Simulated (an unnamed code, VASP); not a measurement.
## Cross-check of CSeO between VASP and the unnamed code

One calculation is typed for both programs; each brings its own data sets. How far apart do they land? The cell is generated by rule, not measured, and may not be a known phase. The cell is taken from a series of runs on this material, whose earlier steps may have relaxed, scaled, displaced or heated it; both programs get it as it stands.

Program: the unnamed code. Level of theory: plane waves, with VASP 6.6.1 beside it; PBEsol. Results are calculated unless marked as measured.

The structure was built from a prototype and need not be the compound's stable phase.

## 1. The starting structure

The structure is trigonal, space group R3m (No. 160). Conventional cell: a = 6.758 Å, b = 6.758 Å, c = 6.044 Å, α = 90.00°, β = 90.00°, γ = 120.00°. C has 1 O at 1.16 Å and 1 Se at 1.71 Å nearest. Nearest to Se lie 1 C at 1.71 Å. Nearest to O lie 1 C at 1.16 Å. Farther neighbours and most contacts between anions are not listed.

As a file:

```cif
data_structure
_symmetry_space_group_name_H-M 'P 1'
_symmetry_Int_Tables_number 1
_cell_length_a 4.3914
_cell_length_b 4.3914
_cell_length_c 4.3914
_cell_angle_alpha 100.617
_cell_angle_beta 100.617
_cell_angle_gamma 100.617
_cell_volume 79.70
loop_
_atom_site_label
_atom_site_type_symbol
_atom_site_fract_x
_atom_site_fract_y
_atom_site_fract_z
_atom_site_occupancy
C1 C 0.80680 0.80680 0.80680 1
Se2 Se 0.52397 0.52397 0.52397 1
O3 O 0.99943 0.99943 0.99943 1
```

## 2. The unnamed code: zone-centre phonons, PBEsol

Unnamed-code runs on norm-conserving files, of PseudoDojo where its log says so.

Second derivatives magnify differences that forces hide, and they need a tight electronic threshold.

Input file input.yaml:

```yaml
crystal:
  lattice:
    - [3.3791393209, 1.9509469965, 2.014798954]
    - [-3.3791393209, 1.9509469965, 2.014798954]
    - [0.0, -3.901893993, 2.014798954]
  atoms:
    - { symbol: C, position: [0.8067985936, 0.8067985936, 0.8067985936] }
    - { symbol: Se, position: [0.5239711246, 0.5239711246, 0.5239711246] }
    - { symbol: O, position: [0.9994302819, 0.9994302819, 0.9994302819] }
kpoints:
  mp_grid: { grid: [6, 6, 6] }
hamiltonian:
  xc: pbesol
  pseudopotentials: { kind: nc }
scf:
  occupations: { method: fixed }
output:
  eigenvalues: true
phonons:
  method: dfpt
  dielectric: true
  rigid_motions: translations
  qmesh: [2, 2, 2]
  temperatures: { t_max: 1000, t_step: 50 }
  qpath:
    path:
      - [[0.0, 0.0, 0.0], [0.5, 0.0, 0.0], [0.5, -0.5, 0.5], [0.34442143, -0.65557857, 0.34442143]]
      - [[0.34442143, 0.34442143, 0.34442143], [0.0, 0.0, 0.0], [0.5, -0.5, 0.0]]
    npoints: 10
```

The run is started by

```
$ dft run input.yaml --threads 4 --pin off --max-ram 7168MiB --backend cpu --events-out ev --progress --plain --runs-dir out
```

Numbers of over 12 decimals in the logs are rounded to 6 here.

The log of the run:

```text
Warning: phonons: the dynamical matrix that this run interpolates holds no multipole term above the dipole-dipole one, and a site of this crystal is no centre of inversion, so its interpolated transverse optical and acoustic branches and sound speeds can stay off near Gamma, and the density of states and the thermodynamics with them. What a run solves at a wave vector of phonons.qpoints, Gamma apart, where the deck admits one, is free of this, and under fd what a larger phonons.supercell samples
Engine: dft, aarch64-unknown-linux-gnu
Pseudopotentials: kind: nc
Pseudopotential: C, nc, valence charge 4, recommended cutoff 1115.666836 eV (normal), C.nc.paw (PseudoDojo's, or run here from an input of PseudoDojo's: the run reads no file of this project's for it)
Pseudopotential: Se, nc, valence charge 16, recommended cutoff 1170.089609 eV (normal), Se.nc.paw (PseudoDojo's, or run here from an input of PseudoDojo's: the run reads no file of this project's for it)
Pseudopotential: O, nc, valence charge 6, recommended cutoff 1142.878222 eV (normal), O.nc.paw (PseudoDojo's, or run here from an input of PseudoDojo's: the run reads no file of this project's for it)
Functional definition: PBEsol
  exchange = pbesol_x
  correlation = pbesol_c
Crystal: 3 atoms, lattice volume = 79.696 Å³
Basis set: ecut = 1170.089609 eV, 7247 PW (Γ), exchange–correlation on 100×100×100 points (8 copies of the dense FFT grid, shifted against one another)
Bands: 17, of which v1, the nominal top of the filled ones, is band 13 counted from 1 (12 counted from 0)
Symmetry: 6 space group operations
k-points: 68 of 216 (irreducible under 2 space group operations, time reversal used)
Non-local potential: C, projectors of the file, l = 0: 2, l = 1: 2
Non-local potential: Se, projectors of the file, l = 0: 2, l = 1: 2, l = 2: 2
Non-local potential: O, projectors of the file, l = 0: 2, l = 1: 2, l = 2: 1
Initial density: superposition of atomic densities (chi_scale 0.1, normalization cell, long waves kept (reshape's long-wave potential 0.08 eV rms))
Initial wavefunctions: pseudopotential atomic-orbital guess
Functional: x = pbesol(κ = 0.804, μ = 0.123457), c = pbesol(β = 0.046)
SCF iter   1: F=—  HF=-3907.090114 eV  |F-HF|=—  |Δ(HF+E_count)|=         —  Δρ=6.12e-2  dr2=3.04e0  ethr=3.10e-3  ⟨swp⟩=5.0  Hψ=5724  notcnv=0  defer=136
preconditioner: auto → none  [insulator: Δε(μ)=4.706 eV  Ē_g=11.064 eV  n_scr=12 (ndim 8)  ℏωp=15.6 eV  f_vac=0.229  ε∞_Penn≈3.0]
SCF iter   2: F=—  HF=-3906.507170 eV  |F-HF|=—  |Δ(HF+E_count)|=   5.83e-1  Δρ=4.95e-2  dr2=1.74e0  ethr=3.10e-3  ⟨swp⟩=4.6  Hψ=3265  notcnv=0  defer=136
SCF iter   3: F=—  HF=-3906.142560 eV  |F-HF|=—  |Δ(HF+E_count)|=   3.65e-1  Δρ=1.86e-2  dr2=1.69e-1  ethr=3.10e-3  ⟨swp⟩=3.0  Hψ=2541  notcnv=0  defer=126
SCF iter   4: F=—  HF=-3906.105866 eV  |F-HF|=—  |Δ(HF+E_count)|=   3.67e-2  Δρ=6.84e-3  dr2=1.71e-2  ethr=6.49e-4  ⟨swp⟩=3.0  Hψ=1930  notcnv=0  defer=136
SCF iter   5: F=—  HF=-3906.103634 eV  |F-HF|=—  |Δ(HF+E_count)|=   2.23e-3  Δρ=2.58e-3  dr2=5.15e-3  ethr=6.57e-5  ⟨swp⟩=3.0  Hψ=1972  notcnv=0  defer=136
SCF iter   6: F=—  HF=-3906.102665 eV  |F-HF|=—  |Δ(HF+E_count)|=   9.69e-4  Δρ=5.33e-4  dr2=6.21e-5  ethr=1.98e-5  ⟨swp⟩=3.9  Hψ=1832  notcnv=0  defer=136
SCF iter   7: F=—  HF=-3906.102650 eV  |F-HF|=—  |Δ(HF+E_count)|=   1.47e-5  Δρ=1.35e-4  dr2=5.27e-6  ethr=2.39e-7  ⟨swp⟩=2.1  Hψ=1965  notcnv=0  defer=136
SCF iter   8: F=—  HF=-3906.102666 eV  |F-HF|=—  |Δ(HF+E_count)|=   1.54e-5  Δρ=1.72e-5  dr2=1.24e-7  ethr=2.03e-8  ⟨swp⟩=2.0  Hψ=1559  notcnv=0  defer=136
SCF iter   9: F=—  HF=-3906.102841 eV  |F-HF|=—  |Δ(HF+E_count)|=   1.75e-4  Δρ=2.82e-6  dr2=2.86e-9  ethr=4.78e-10  ⟨swp⟩=2.2  Hψ=1704  notcnv=0  defer=122
SCF iter  10: F=-3906.102841 eV  HF=-3906.102841 eV  |F-HF|=1.36e-11  |Δ(HF+E_count)|=   1.43e-9  Δρ=5.33e-7  dr2=9.14e-11  ethr=1.00e-12  ⟨swp⟩=10.3  Hψ=9488  notcnv=0
SCF 1 converged in 10 iterations: F = -3906.102841 eV  dr2 = 9.14e-11
NSCF: frozen V_eff on 2 k-points
DFPT response loops at Γ: preconditioner auto → none (the input reference at scf.mixing.eps_inf says where Resta's filter doesn't serve); β = 0.50; Broyden in place of MSR1
NSCF: frozen V_eff on 32 k-points
NSCF: frozen V_eff on 136 k-points
DFPT response loops at q = (0, 0, -0.5) (fractional): mixed as the last ones told, above
NSCF: frozen V_eff on 224 k-points
DFPT response loops at q = (0, -0.5, -0.5) (fractional): mixed as the last ones told, above
NSCF: frozen V_eff on 136 k-points
DFPT response loops at q = (-0.5, -0.5, -0.5) (fractional): mixed as the last ones told, above
SCF converged after 10 iterations
Free energy (F): -3906.102841 eV
Harris-Foulkes:  -3906.102841 eV  (|F-HF|=1.36e-11)
Internal energy: -3906.102841 eV  (E = F + TS)
E sigma→0 (E₀):  -3906.102841 eV
Fermi energy:    0.065676 eV
--- Per-component energies (eV) ---
  E_band       = -576.389268
  E_kinetic    = 2536.811460
  E_local      = -3993.077149  (includes V_loc(G=0)·N_el)
  E_nonlocal   = -1505.222359
  E_hartree    = 1514.640929
  E_xc         = -817.524988
  E_vxc        = -644.183279  (∫ρ·V_xc dr)
  E_ewald      = -1641.730733
  E_smearing   = -0.000000  (= −TS)
  E_closure    = 0.000000  (closes the sum)
  Σ components = -3906.102841   (vs F -3906.102841, Δ=0.00e0)
--- Band table (eV; the first three rows and the last of 68) ---
  k-point 0: bands = [... 9 lower, -4.8149, -4.3272, -0.0312, -0.0312, 4.2262, 4.2262, 4.7283, 7.5417]
  k-point 1: bands = [... 9 lower, -4.8169, -4.4805, -0.1988, -0.0075, 4.2879, 4.3474, 5.2374, 7.5526]
  k-point 2: bands = [... 9 lower, -4.8208, -4.7557, -0.4802, 0.0410, 4.4157, 4.6747, 6.2894, 7.6047]
  k-point 67: bands = [... 9 lower, -5.0657, -5.0130, -0.7057, -0.7057, 5.0393, 5.0393, 6.4438, 8.7290]
--- Phonons (Γ-DFPT): 6 representative perturbations + reference, on 68 of 216 k-points (Σ response iterations 21) ---
  k mesh reduced under 2 symmetry operations, with k and −k counted as one. Each operation leaves every solved perturbation unchanged. A smaller set is not considered because the run solves the response to a homogeneous field
  ASR residual: 5.674e-4 → 0.000e0 eV/Å²; symmetrization residual: 2.671e-5 eV/Å²
  ASR residual per site (eV/Å²): 3.51e-4 5.67e-4 1.55e-4
  Γ frequencies (cm⁻¹): 0.00 0.00 0.00 58.28 58.28 450.49 450.49 656.78 1988.09
  ε∞ (high-frequency dielectric tensor):
        2.106675     0.000000     0.000000
        0.000000     2.106675    -0.000000
        0.000000     0.000000     3.199016
  ε⁰ (static dielectric tensor: ions relaxed, cell fixed):
        2.272006     0.000000     0.000000
        0.000000     2.272006    -0.000000
        0.000000    -0.000000     3.419272
  ε⁰ − ε∞ (ionic part):
        0.165331     0.000000     0.000000
        0.000000     0.165331    -0.000000
        0.000000    -0.000000     0.220256
  softest optical mode at Γ: 58.28 cm⁻¹; the repairs (sum rule, projections) moved no ω² at Γ by more than (3.66 cm⁻¹)²
  Born effective charges Z* (e; rows j = field, columns β = displacement):
    site 0:
         0.01616    0.00000    0.00000
         0.00000    0.01616    0.00000
         0.00000   -0.00000    3.36067
    site 1:
         0.10993    0.00000   -0.00000
         0.00000    0.10993   -0.00000
        -0.00000    0.00000   -0.67031
    site 2:
        -0.12609   -0.00000   -0.00000
        -0.00000   -0.12609    0.00000
        -0.00000   -0.00000   -2.69036
  Z* charge neutrality: 6.788e-5 e pre-enforcement
  k-mesh period / interband length: 26.3 Å / 1.27 Å = 20.82 at k = (0.0000, 0.0000, 0.0000), direct gap 4.257 eV — 14 or more, which is no proof of convergence
  optical modes at Γ without the LO–TO term, one row a degenerate level:
      ω (cm⁻¹)  modes    IR ((D/Å)²/amu)
         58.28      2             0.0418
        450.49      2             0.0121
        656.78      1             0.0327
       1988.09      1            32.2297
  optical modes at Γ + LO–TO along q̂ = [1.0000, 0.0000, 0.0000]:
      ω (cm⁻¹)  modes    IR ((D/Å)²/amu)
         58.28      1             0.0209
         60.52      1             0.0209
[...]
optical modes at Γ + LO–TO along q̂ = [0.0000, 1.0000, 0.0000]:
      ω (cm⁻¹)  modes    IR ((D/Å)²/amu)
[...]
450.49      1             0.0061
        450.58      1             0.0061
        656.78      1             0.0327
       1988.09      1            32.2297
  optical modes at Γ + LO–TO along q̂ = [0.0000, 0.0000, 1.0000]:
      ω (cm⁻¹)  modes    IR ((D/Å)²/amu)
         58.28      2             0.0418
        450.49      2             0.0121
        656.97      1             0.0282
       2054.79      1            32.2341
--- Phonons (arbitrary-q DFPT): 4 irreducible q on the 2×2×2 mesh ---
  q = [0.0000, 0.0000, 0.0000] (star 1, of the zone-centre solve; hermiticity 4.54e-7, symmetrization 7.97e-8): -0.00 0.00 0.00 58.28 58.28 450.49 450.49 656.78 1988.09
  q = [0.0000, 0.0000, -0.5000] (star 3, 9 solved perturbations on 68 of 216 k-point pairs; hermiticity 7.75e-7, symmetrization 1.11e-13): 22.36 24.67 33.05 47.33 47.93 447.19 455.70 660.20 2021.73
  q = [0.0000, -0.5000, -0.5000] (star 3, 6 solved perturbations in 540 linear systems a pass and spin channel, the states on 112 of 216 k-point pairs; hermiticity 2.62e-7, symmetrization 7.60e-12): 15.84 22.98 26.59 44.94 55.37 447.19 450.28 658.91 2010.54
  q = [-0.5000, -0.5000, -0.5000] (star 1, 6 solved perturbations in 300 linear systems a pass and spin channel, the states on 68 of 216 k-point pairs; hermiticity 2.79e-7, symmetrization 1.00e-11): 21.04 21.04 32.67 32.67 52.23 453.93 453.93 659.94 1999.52
  sum rule: each row above includes the acoustic sum rule's correction from the zone centre's row sums; it moved no ω² by more than (2.82 cm⁻¹)²
  mesh force constants: q→R imaginary residual 0.00e0; ASR residual 5.674e-4 → 0.000e0 eV/Å²; symmetrization residual 9.948e-14 eV/Å²
  interpolated dispersion: 53 rows × 9 modes
  density of states and harmonic sums: on the 16×16×16 q-mesh, interpolated from the force constants of a 2×2×2 supercell (with the dipole–dipole term)
  largest difference from the sums on the solved wave vectors: F 1.08e-1 eV, S 1.28e-4 and C_V 2.00e-5 eV/K
  zero-point energy: 0.231649 eV/cell   skipped modes (ω ≤ 0): 64, of them read as no rigid motion or as one in doubt: 61 (1.421e-1 modes/cell left out, lowest -15.34 cm⁻¹)   left out of the sums: 1.59e-2 of the cell's modes: C_V's classical limit lies that fraction below 3 k_B per atom; for a crystal, a wire or a layer, F and S can be off by more, and a phonons.interpolated_qmesh denser along its periods is the remedy for the sampling
```

Elapsed: 3.9 min, on 4 threads of Arm Neoverse V2, shared host.

(Part 1 of 3 ends here.)

[Lines on the potential files, build, host, timing and source positions are cut from VASP's logs without a mark.]

[Logs are printed without paths, hosts, clocks, repeated set-up lines and the standing remarks that a program may print on its own settings, such as how far it seeks lower states.]

[Hosts, paths, dates, database ids (printed as entryN), source tags and the programs' standing remarks are cut or masked in the printed files.]

[VASP runs that did not converge can be left out without a line of their own.]
